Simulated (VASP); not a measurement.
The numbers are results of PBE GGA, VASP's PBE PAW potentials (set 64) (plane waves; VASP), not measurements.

VASP input:

INCAR:
```
# general
SYSTEM=Be
PREC  =Accurate
ENCUT =520
LREAL =F
LASPH =T

# electronic loop
EDIFF =1E-7
NELM  =100
ALGO  =Normal

# smearing
ISMEAR=1
SIGMA =0.1

# functional
GGA   =PE

# ions
IBRION=2
NSW   =30
ISIF  =4
EDIFFG=-0.01

# output
LWAVE =F
LCHARG=F
```

**POSCAR**
```
Be
1.0
  1.1334613875  -1.9632125422   0.0000000000
  1.1334613875   1.9632125422   0.0000000000
  0.0000000000   0.0000000000   3.5578286555
Be
2
Cart
  1.1334613875   0.6544054895   0.8894571639
  1.1334613875  -0.6544054895   2.6683714916
```

**KPOINTS**
```
Automatic mesh
0
Gamma
18 18 10
0 0 0
```

POTCAR, in this order: Be (PBE.64 set). Program: vasp_std.

The resulting files:

OSZICAR:
```
       N       E                     dE             d eps       ncg     rms          rms(c)
DAV:   1    -0.250106678927E+01   -0.25011E+01   -0.17673E+03  2682   0.546E+02
DAV:   2    -0.756250434992E+01   -0.50614E+01   -0.48196E+01  4236   0.627E+01
DAV:   3    -0.759406849528E+01   -0.31564E-01   -0.30609E-01  3522   0.461E+00
DAV:   4    -0.759409942036E+01   -0.30925E-04   -0.30925E-04  3888   0.129E-01
DAV:   5    -0.759409949080E+01   -0.70440E-07   -0.70420E-07  3420   0.225E-03    0.122E+00
DAV:   6    -0.754796542123E+01    0.46134E-01   -0.61774E-03  3114   0.116E+00    0.745E-01
DAV:   7    -0.752953712428E+01    0.18428E-01   -0.68128E-03  3024   0.121E+00    0.277E-02
DAV:   8    -0.752951581951E+01    0.21305E-04   -0.13646E-05  3870   0.448E-02    0.942E-03
DAV:   9    -0.752951478581E+01    0.10337E-05   -0.27522E-06  3360   0.208E-02    0.947E-04
DAV:  10    -0.752951464131E+01    0.14450E-06   -0.50749E-09  3078   0.795E-04    0.280E-04
DAV:  11    -0.752951451280E+01    0.12851E-06   -0.31181E-09  1740   0.749E-04    0.694E-06
DAV:  12    -0.752951450944E+01    0.33574E-08   -0.14415E-10  1818   0.151E-04
   1 F= -.75295145E+01 E0= -.75294738E+01  d E =-.752951E+01
       N       E                     dE             d eps       ncg     rms          rms(c)
DAV:   1    -0.753020329945E+01   -0.68879E-03   -0.68545E-03  3384   0.551E-01    0.318E-02
DAV:   2    -0.753019667182E+01    0.66276E-05   -0.30795E-05  3216   0.516E-02    0.194E-02
DAV:   3    -0.753019085646E+01    0.58154E-05   -0.33416E-06  3606   0.113E-02    0.265E-04
DAV:   4    -0.753019085805E+01   -0.15931E-08   -0.27956E-08  2778   0.166E-03
   2 F= -.75301909E+01 E0= -.75301389E+01  d E =-.676349E-03
```

File OUTCAR:
```
------------------------ aborting loop because EDIFF is reached ----------------------------------------
  FORCE on cell =-STRESS in cart. coord.  units (eV):
  Direction    XX          YY          ZZ          XY          YZ          ZX
  --------------------------------------------------------------------------------------
  Total       -0.0146460     -0.0146460      0.0110978      0.0000000     -0.0000000      0.0000000
  in kB       -1.4819738     -1.4819736      1.1229459      0.0000000     -0.0000000      0.0000000
  external PRESSURE =      -0.6136672 kB  Pullay stress =       0.0000000 kB
  volume of cell :       15.83
      direct lattice vectors                 reciprocal lattice vectors
     1.130949994 -1.958862682 -0.000000000     0.442106196 -0.255250153 -0.000000000
     1.130949994  1.958862682 -0.000000000     0.442106196  0.255250153 -0.000000000
     0.000000000 -0.000000000  3.573647263     0.000000000  0.000000000  0.279826163
 POSITION                                       TOTAL-FORCE (eV/Angst)
 -----------------------------------------------------------------------------------
      1.13095      0.65296      0.89341         0.000000      0.000000      0.000000
      1.13095     -0.65296      2.68024        -0.000000     -0.000000      0.000000
 -----------------------------------------------------------------------------------
    total drift:                                0.000000     -0.000003      0.000005
  FREE ENERGIE OF THE ION-ELECTRON SYSTEM (eV)
  ---------------------------------------------------
  free  energy   TOTEN  =        -7.5301908581 eV

  energy  without entropy=       -7.5300349977  energy(sigma->0) =       -7.53013890

 reached required accuracy - stopping structural energy minimisation
```
(Selected blocks of OUTCAR.)

File CONTCAR:
```
Be
   1.00000000000000
     1.1309499941223806   -1.9588626823890072   -0.0000000000000000
     1.1309499941223806    1.9588626823890072   -0.0000000000000000
     0.0000000000000000   -0.0000000000000000    3.5736472633575507
  Be
     2
Direct
     0.3333330000000032    0.6666669999999968    0.2500000000000000
     0.6666669999999968    0.3333330000000032    0.7500000000000000
```

**OUTCAR**
```
 val. band max:        7.0505633431   @ k =   0.2778   0.2778   0.1000

 cond. band min:       7.2097293493   @ k =   0.3333   0.2778   0.3000


 Fermi energy:         7.1959681528

 k-point     1 :       0.0000    0.0000    0.0000
  band No.  band energies     occupation
      1      -4.3301      2.00000
      2       2.5468      2.00000
      3       8.0634     -0.00000
      4      23.0613      0.00000
      5      23.0613      0.00000
      6      25.8870      0.00000

 k-point     2 :       0.0556    0.0000    0.0000
  band No.  band energies     occupation
      1      -4.2412      2.00000
      2       2.6633      2.00000
      3       8.0906     -0.00000
      4      22.3191      0.00000
      5      22.5020      0.00000
      6      25.8913      0.00000

 k-point     3 :       0.1111    0.0000    0.0000
  band No.  band energies     occupation
      1      -3.9743      2.00000
      2       3.0125      2.00000
      3       8.1665     -0.00000
      4      20.5126      0.00000
      5      21.3837      0.00000
      6      25.8242      0.00000

 k-point     4 :       0.1667   -0.0000    0.0000
  band No.  band energies     occupation
      1      -3.5291      2.00000
      2       3.5931      2.00000
      3       8.2670     -0.00000
      4      18.2937      0.00000
      5      20.1991      0.00000
      6      25.4957      0.00000

 k-point     5 :       0.2222   -0.0000    0.0000
  band No.  band energies     occupation
      1      -2.9058      2.00000
      2       4.4030      2.00000
      3       8.3226     -0.00000
      4      16.1102      0.00000
      5      19.1109      0.00000
      6      24.0558      0.00000

 k-point     6 :       0.2778    0.0000    0.0000
  band No.  band energies     occupation
      1      -2.1057      2.00000
      2       5.4375      2.00000
      3       8.1570     -0.00000
      4      14.3244      0.00000
      5      18.1819      0.00000
      6      21.6977      0.00000
...
```

The crystal is Be in the hcp structure. This run relaxes the cell's shape and the atoms at fixed volume. Be is a metal, so the "val. band max" and "cond. band min" lines don't mark a band gap. Symmetry was kept, so distortions that lower it aren't found.
